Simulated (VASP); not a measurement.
VASP runs on AgI (zinc blende) share one base input (PBE GGA, plane waves, VASP's PBE PAW potentials (set 64)) and change the settings named in each case.

**POSCAR**
```
AgI
1
    0.0000000000     3.2500000000     3.2500000000
    3.2500000000     0.0000000000     3.2500000000
    3.2500000000     3.2500000000     0.0000000000
Ag I
1 1
Direct
  0.0000000000   0.0000000000   0.0000000000
  0.2500000000   0.2500000000   0.2500000000
```

**INCAR**
```
LMAXMIX  =  4   # l cut-off of mixed one-centre charges
SYSTEM  =  AgI
EDIFF  =  1E-6   # SCF stop (eV)
ALGO  =  Normal   # blocked Davidson
ISMEAR  =  0   # Gaussian
PREC  =  Accurate
ENCUT  =  400   # plane-wave cut-off (eV)
LWAVE  =  .False.
LREAL  =  .False.   # projection in real space or not
SIGMA  =  0.05
LASPH  =  .True.   # aspherical one-centre terms
ISIF  =  2
GGA  =  PE
LCHARG  =  .False.
NELM  =  100
```

### KPOINTS
```
Automatic mesh
0
Gamma
6 6 6
0 0 0
```

POTCAR, in this order: Ag I (PBE.64 set). Program: vasp_std.

| change | E(σ→0) (eV/atom) | pressure (GPa) | gap on the mesh (eV) | plane waves |
|---|---|---|---|---|
| base run | -2.3850 | 1.62 | 1.34 | 1272 |
| ENCUT = 175 | -2.1357 | -34.69 | 1.44 | 370 |
| ENCUT = 275 | -2.3881 | 1.72 | 1.33 | 725 |
| ENCUT = 350 | (withheld) | (withheld) | (withheld) | (withheld) |
| ENCUT = 375 | -2.3847 | 1.53 | 1.34 | 1158 |
| ENCUT = 450 | -2.3852 | 1.74 | 1.34 | 1524 |
| ENCUT = 725 | -2.3852 | 1.75 | 1.34 | 3071 |
| ENCUT = 775 | -2.3852 | 1.74 | 1.34 | 3386 |

Q: Some entries are withheld; supply them.

A: 
- ENCUT = 350, E(σ→0) (eV/atom): -2.3850
- ENCUT = 350, pressure (GPa): 1.47
- ENCUT = 350, gap on the mesh (eV): 1.34
- ENCUT = 350, plane waves: 1034

The pressure carries an error from the finite cutoff in all rows below 450 eV, by far the largest at 175 eV. At 275 eV it lies close to the converged value only by chance, since it is further off at 350 and 375 eV.

The compound is AgI in the zinc blende structure, whereas wurtzite is the usual form. The cell was not relaxed at this level.
